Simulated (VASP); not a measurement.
# Input and output of a VASP PBE single-point calculation on LuSb (strained zincblende)

INCAR

```
IBRION = -1
EDIFF = 1E-7
ENCUT = 520
GGA = PE
NELM = 120
NBANDS = 14
PREC = Accurate
LWAVE = .FALSE.
ISMEAR = -1
LASPH = .TRUE.
ISIF = 2
LCHARG = .FALSE.
SIGMA = 0.02
NSW = 0
LREAL = .FALSE.
```

KPOINTS

```
KPOINTS created by Atomic Simulation Environment
0
Gamma
6 6 6
0 0 0
```

KPOINTS_OPT

```
special points
6
Reciprocal
0.0000000000 0.0000000000 0.0000000000 1
-0.5000000000 -0.5000000000 0.0000000000 1
-0.3750000000 -0.3750000000 0.2500000000 1
-0.3750000000 0.0000000000 0.3750000000 1
0.0000000000 0.0000000000 0.5000000000 1
-0.5000000000 -0.2500000000 0.2500000000 1
```

POSCAR

```
Lu Sb
 1.0000000000000000
     0.0000000000000000    3.2924932576999999    3.4020389107000000
     3.2924932576999999    0.0000000000000000    3.4020389107000000
     3.2924932576999999    3.2924932576999999    0.0000000000000000
 Lu  Sb
   1   1
Cartesian
  0.0000000000000000  0.0000000000000000  0.0000000000000000
  1.6462466288499997  1.6462466288499997  1.7010194553500000
```

VASP ran with the recommended PBE PAW datasets (14 valence electrons in the cell).

Command

```
mpirun -np 1 vasp_std
```

From OUTCAR

```
k-points           NKPTS =     30   k-points in BZ     NKDIM =     30   number of bands    NBANDS=     14

   NELECT =      14.0000    total number of electrons

   dimension x,y,z NGX =    36 NGY =   36 NGZ =   36
   dimension x,y,z NGXF=    72 NGYF=   72 NGZF=   72

  energy-cutoff  :      520.00
  volume of cell :       73.76
      direct lattice vectors                 reciprocal lattice vectors
     0.000000000  3.292493258  3.402038911    -0.151860600  0.151860600  0.146970688
     3.292493258  0.000000000  3.402038911     0.151860600 -0.151860600  0.146970688
     3.292493258  3.292493258  0.000000000     0.151860600  0.151860600 -0.146970688

 k-points in reciprocal lattice and weights: KPOINTS created by Atomic Simulation Env
   0.00000000  0.00000000  0.00000000       0.005
   0.16666667  0.00000000  0.00000000       0.037
   0.33333333  0.00000000  0.00000000       0.037
   0.50000000  0.00000000  0.00000000       0.019
   0.16666667  0.16666667  0.00000000       0.009
   0.33333333  0.16666667  0.00000000       0.037
   0.50000000  0.16666667  0.00000000       0.037
  -0.33333333  0.16666667  0.00000000       0.037
   ...

 E-fermi :   2.5966

 k-point     1 :       0.0000    0.0000    0.0000
  band No.  band energies     occupation
      1     -24.3236      2.00000
      2     -24.3236      2.00000
      3     -24.3078      2.00000
      4      -6.3474      2.00000
      5       1.5138      2.00000
      6       1.5724      2.00000
      7       1.5724      2.00000
      8       5.0134      0.00000
      9       5.2355      0.00000
     10       5.3752      0.00000
     11       8.8180      0.00000
     12       8.9815      0.00000
     13       8.9815      0.00000
     14       9.5971      0.00000

 k-point     2 :       0.1667    0.0000    0.0000
  band No.  band energies     occupation
      1     -24.3291      2.00000
      2     -24.3246      2.00000
      3     -24.3103      2.00000
      4      -6.1675      2.00000
      5       0.9595      2.00000
      6       1.5943      2.00000
      7       1.6553      2.00000
      8       5.0624      0.00000
      9       5.2270      0.00000
     10       5.9972      0.00000
     11       7.5389      0.00000
     12       8.7758      0.00000
     13       8.8806      0.00000
     14       9.2466      0.00000

 k-point     3 :       0.3333    0.0000    0.0000
  band No.  band energies     occupation
      1     -24.3412      2.00000
      2     -24.3264      2.00000
      3     -24.3139      2.00000
      4      -5.7651      2.00000
      5       0.1360      2.00000
      6       1.6813      2.00000
      7       1.7961      2.00000
      8       5.1847      0.00000
      9       5.2518      0.00000
     10       5.6468      0.00000
     11       7.0227      0.00000
     12       7.7153      0.00000
     13       7.7657      0.00000
     14       9.8031      0.00000

 k-point     4 :       0.5000    0.0000    0.0000
  band No.  band energies     occupation
      1     -24.3476      2.00000
      2     -24.3273      2.00000
      3     -24.3154      2.00000
      4      -5.5356      2.00000
      5      -0.2071      2.00000
      6       1.7045      2.00000
      7       1.8486      2.00000
      8       4.9375      0.00000
      9       5.5455      0.00000
     10       5.5619      0.00000
     11       6.7920      0.00000
     12       6.9692      0.00000
     13       7.1268      0.00000
     14      11.4306      0.00000

 k-point     5 :       0.1667    0.1667    0.0000
  band No.  band energies     occupation
      1     -24.3259      2.00000
      2     -24.3259      2.00000
      3     -24.3147      2.00000
      4      -6.1128      2.00000
      5       0.8232      2.00000
      6       1.6743      2.00000
      7       1.6743      2.00000
      8       4.5989      0.00000
      9       5.5214      0.00000
     10       6.2909      0.00000
     11       7.7671      0.00000
     12       8.1376      0.00000
     13       8.1376      0.00000
     14       9.1571      0.00000

 k-point     6 :       0.3333    0.1667    0.0000
  band No.  band energies     occupation
      1     -24.3343      2.00000
      2     -24.3279      2.00000
      3     -24.3187      2.00000
      4      -5.7821      2.00000
      5       0.2606      2.00000
      6       1.6308      2.00000
      7       1.8093      2.00000
      8       4.4214      0.00000
      9       5.6135      0.00000
     10       5.8704      0.00000
     11       7.3659      0.00000
     12       7.4210      0.00000
     13       8.0896      0.00000
     14       9.5701      0.00000

 k-point     7 :       0.5000    0.1667    0.0000
  band No.  band energies     occupation
      1     -24.3444      2.00000
      2     -24.3286      2.00000
      3     -24.3198      2.00000
      4      -5.4743      2.00000
      5      -0.0508      2.00000
      6       1.3513      2.00000
      7       1.9090      2.00000
      8       4.5438      0.00000
      9       5.2344      0.00000
     10       5.5960      0.00000
     11       6.9010      0.00000
     12       7.2485      0.00000
     13       7.8564      0.00000
     14      10.7906      0.00000

 k-point     8 :      -0.3333    0.1667    0.0000
  band No.  band energies     occupation
      1     -24.3453      2.00000
      2     -24.3273      2.00000
      3     -24.3177      2.00000
      4      -5.5449      2.00000
      5       0.0549      2.00000
      6       1.2729      2.00000
      7       1.9064      2.00000
      8       4.9286      0.00000
      9       5.0477      0.00000
     10       5.6139      0.00000
     11       6.9475      0.00000
     12       7.7324      0.00000
     13       7.7718      0.00000
     14       9.8781      0.00000

 k-point     9 :      -0.1667    0.1667    0.0000
  band No.  band energies     occupation
      1     -24.3378      2.00000
      2     -24.3253      2.00000
      3     -24.3128      2.00000
      4      -5.9048      2.00000
      5       0.4774      2.00000
      6       1.4760      2.00000
      7       1.7857      2.00000
      8       4.8939      0.00000
      9       5.3115      0.00000
     10       6.3452      0.00000
     11       7.0907      0.00000
     12       7.6370      0.00000
     13       8.8508      0.00000
     14       9.1386      0.00000

 k-point    10 :       0.3333    0.3333    0.0000
  band No.  band energies     occupation
      1     -24.3304      2.00000
      2     -24.3304      2.00000
      3     -24.3284      2.00000
      4      -5.5758      2.00000
      5      -0.0910      2.00000
      6       1.9401      2.00000
      7       1.9401      2.00000
      8       3.7455      0.00000
      9       5.5168      0.00000
     10       5.8529      0.00000
     11       6.7750      0.00000
     12       6.7750      0.00000
     13       8.6735      0.00000
     14       9.9805      0.00000

 k-point    11 :       0.5000    0.3333    0.0000
  band No.  band energies     occupation
      1     -24.3380      2.00000
      2     -24.3313      2.00000
      3     -24.3286      2.00000
      4      -5.3367      2.00000
      5      -0.2120      2.00000
      6       1.5474      2.00000
      7       2.0440      2.00000
      8       3.7422      0.00000
      9       4.9922      0.00000
     10       5.7698      0.00000
     11       6.5624      0.00000
     12       6.6610      0.00000
     13       9.6134      0.00000
     14      10.3268      0.00000

 k-point    12 :      -0.3333    0.3333    0.0000
  band No.  band energies     occupation
      1     -24.3436      2.00000
      2     -24.3298      2.00000
      3     -24.3251      2.00000
      4      -5.3241      2.00000
      5       0.1539      2.00000
      6       0.8146      2.00000
      7       2.0227      2.00000
      8       4.0410      0.00000
      9       5.2648      0.00000
     10       5.4696      0.00000
     11       6.8085      0.00000
     12       7.1657      0.00000
     13       9.3869      0.00000
     14       9.6815      0.00000

 k-point    13 :       0.5000    0.5000    0.0000
  band No.  band energies     occupation
      1     -24.3351      2.00000
      2     -24.3326      2.00000
      3     -24.3326      2.00000
      4      -5.2586      2.00000
      5      -0.4694      2.00000
      6       2.1202      2.00000
      7       2.1202      2.00000
      8       3.4412      0.00000
      9       4.5817      0.00000
     10       6.0449      0.00000
     11       6.1562      0.00000
     12       6.1562      0.00000
     13      10.3219      0.00000
     14      10.4893      0.00000

 ...

  Total        1.7343493      1.7343493      1.7340369      0.0000000      0.0000000     -0.0000000
  in kB       37.6728163     37.6728163     37.6660311      0.0000000      0.0000000     -0.0000000
  external PRESSURE =      37.6705546 kB  Pullay stress =       0.0000000 kB

 POSITION                                       TOTAL-FORCE (eV/Angst)
 -----------------------------------------------------------------------------------
      0.00000      0.00000      0.00000        -0.000000      0.000000      0.000000
      1.64625      1.64625      1.70102         0.000000      0.000000     -0.000000
 -----------------------------------------------------------------------------------
    total drift:                               -0.000000     -0.000000      0.000000

  FREE ENERGIE OF THE ION-ELECTRON SYSTEM (eV)
  ---------------------------------------------------
  free  energy   TOTEN  =        -9.5668719313 eV

  energy  without entropy=       -9.5668719313  energy(sigma->0) =       -9.56687193
```

The gap between bands v and c is 1.32 eV. The least direct gap is 1.32 eV and the pressure is 3.8 GPa.

Band v is the last that the valence electrons fill when counted band by band, and c is the next.

The run took about 78 s on one core of a shared host (Intel Xeon Platinum 8488C) and held 0.21 GiB at most.
